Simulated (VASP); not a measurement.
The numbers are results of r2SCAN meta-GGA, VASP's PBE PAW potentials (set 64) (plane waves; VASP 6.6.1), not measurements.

Input for VASP

**INCAR**
```
ALGO=Normal
EDIFF=1E-6
ENCUT=400
ISIF=2
ISMEAR=0
ISPIN=2
LASPH=.True.
LCHARG=.False.
LMAXMIX=4
LMIXTAU=.True.
LORBIT=11
LREAL=.False.
LWAVE=.False.
MAGMOM=3.8 3.8 0.0 0.0
METAGGA=R2SCAN
NELM=100
PREC=Accurate
SIGMA=0.05
SYSTEM=MnAs
```

**POSCAR**
```
MnAs
5.6725410
  0.3303474785  -0.5721785277   0.0000000000
  0.3303474785   0.5721785277   0.0000000000
  0.0000000000   0.0000000000   1.0000000819
Mn As
2 2
Cartesian
  0.0000000000   0.0000000000   0.5000000409
  0.0000000000   0.0000000000   0.0000000000
  0.3303474785   0.1907265574   0.2500000205
  0.3303474785  -0.1907265574   0.7500000614
```

**KPOINTS**
```
Automatic
0
G
10 10 6
```

POTCAR, in this order: Mn_pv As (PBE.64 set). Program: vasp_std.

Output of the run:

### OSZICAR
```
       N       E                     dE             d eps       ncg     rms          rms(c)
DAV:   1     0.267821274412E+03    0.26782E+03   -0.17892E+04  6584   0.126E+03
DAV:   2    -0.506445256813E+02   -0.31847E+03   -0.30629E+03  5922   0.380E+02
DAV:   3    -0.687777684392E+02   -0.18133E+02   -0.17684E+02  6872   0.979E+01
DAV:   4    -0.691740769900E+02   -0.39631E+00   -0.39434E+00  6434   0.137E+01
DAV:   5    -0.691795312085E+02   -0.54542E-02   -0.54513E-02  6634   0.189E+00    0.176E+01
DAV:   6    -0.648342772954E+02    0.43453E+01   -0.38776E+01  6182   0.695E+01    0.207E+01
DAV:   7    -0.609524457586E+02    0.38818E+01   -0.85478E+00  6086   0.357E+01    0.683E+00
DAV:   8    -0.608158546177E+02    0.13659E+00   -0.11508E+00  6120   0.716E+00    0.451E+00
DAV:   9    -0.606017865052E+02    0.21407E+00   -0.34636E-01  6472   0.534E+00    0.252E+00
DAV:  10    -0.607904838558E+02   -0.18870E+00   -0.11267E-01  6048   0.303E+00    0.120E+00
DAV:  11    -0.608561057921E+02   -0.65622E-01   -0.33070E-02  6432   0.159E+00    0.260E-01
DAV:  12    -0.608659978233E+02   -0.98920E-02   -0.91251E-03  6080   0.622E-01    0.148E-01
DAV:  13    -0.608667399114E+02   -0.74209E-03   -0.11638E-03  6184   0.219E-01    0.647E-02
DAV:  14    -0.608666623368E+02    0.77575E-04   -0.27535E-04  6218   0.108E-01    0.235E-02
DAV:  15    -0.608666815810E+02   -0.19244E-04   -0.44374E-05  6064   0.437E-02    0.145E-02
DAV:  16    -0.608666799315E+02    0.16495E-05   -0.20465E-06  4780   0.121E-02    0.109E-02
DAV:  17    -0.608666859927E+02   -0.60613E-05   -0.32293E-06  5302   0.110E-02    0.262E-03
DAV:  18    -0.608666878646E+02   -0.18719E-05   -0.49100E-07  3086   0.439E-03    0.752E-04
DAV:  19    -0.608666883744E+02   -0.50975E-06   -0.50133E-08  3064   0.155E-03
   1 F= -.60866688E+02 E0= -.60865725E+02  d E =-.192619E-02  mag=     7.2615
```

**OUTCAR**
```
------------------------ aborting loop because EDIFF is reached ----------------------------------------
  FORCE on cell =-STRESS in cart. coord.  units (eV):
  Direction    XX          YY          ZZ          XY          YZ          ZX
  --------------------------------------------------------------------------------------
  Total       -0.0951275     -0.0951275      0.1041094     -0.0000000      0.0000000     -0.0000000
  in kB       -2.2087738     -2.2087731      2.4173252     -0.0000000      0.0000000     -0.0000000
  external PRESSURE =      -0.6667405 kB  Pullay stress =       0.0000000 kB
  volume of cell :       69.00
      direct lattice vectors                 reciprocal lattice vectors
     1.873909616 -3.245706158  0.000000000     0.266821834 -0.154049682  0.000000000
     1.873909616  3.245706158  0.000000000     0.266821834  0.154049682  0.000000000
     0.000000000  0.000000000  5.672541464     0.000000000  0.000000000  0.176287826
 POSITION                                       TOTAL-FORCE (eV/Angst)
 -----------------------------------------------------------------------------------
      0.00000      0.00000      2.83627        -0.000000      0.000000     -0.000000
      0.00000      0.00000      0.00000        -0.000000      0.000000     -0.000000
      1.87391      1.08190      1.41814        -0.000000     -0.000000      0.000000
      1.87391     -1.08190      4.25441         0.000000      0.000000      0.000000
 -----------------------------------------------------------------------------------
    total drift:                               -0.000000     -0.000000     -0.000000
  FREE ENERGIE OF THE ION-ELECTRON SYSTEM (eV)
  ---------------------------------------------------
  free  energy   TOTEN  =       -60.8666883744 eV

  energy  without entropy=      -60.8647621812  energy(sigma->0) =      -60.86572528

 total charge

# of ion       s       p       d       tot
------------------------------------------
    1        0.299   6.247   4.977  11.523
    2        0.299   6.247   4.977  11.523
    3        1.235   1.577   0.043   2.855
    4        1.235   1.577   0.043   2.855
--------------------------------------------------
tot          3.068  15.648  10.041  28.756

 magnetization (x)

# of ion       s       p       d       tot
------------------------------------------
    1        0.042   0.034   3.672   3.748
    2        0.042   0.034   3.672   3.748
    3        0.019  -0.199   0.009  -0.171
    4        0.019  -0.199   0.009  -0.171
--------------------------------------------------
tot          0.122  -0.331   7.362   7.153
```
(Selected blocks of OUTCAR.)

The moments were started parallel, and other spin orders were not tried in this run.

The compound is MnAs in the NiAs type structure. It was relaxed first.
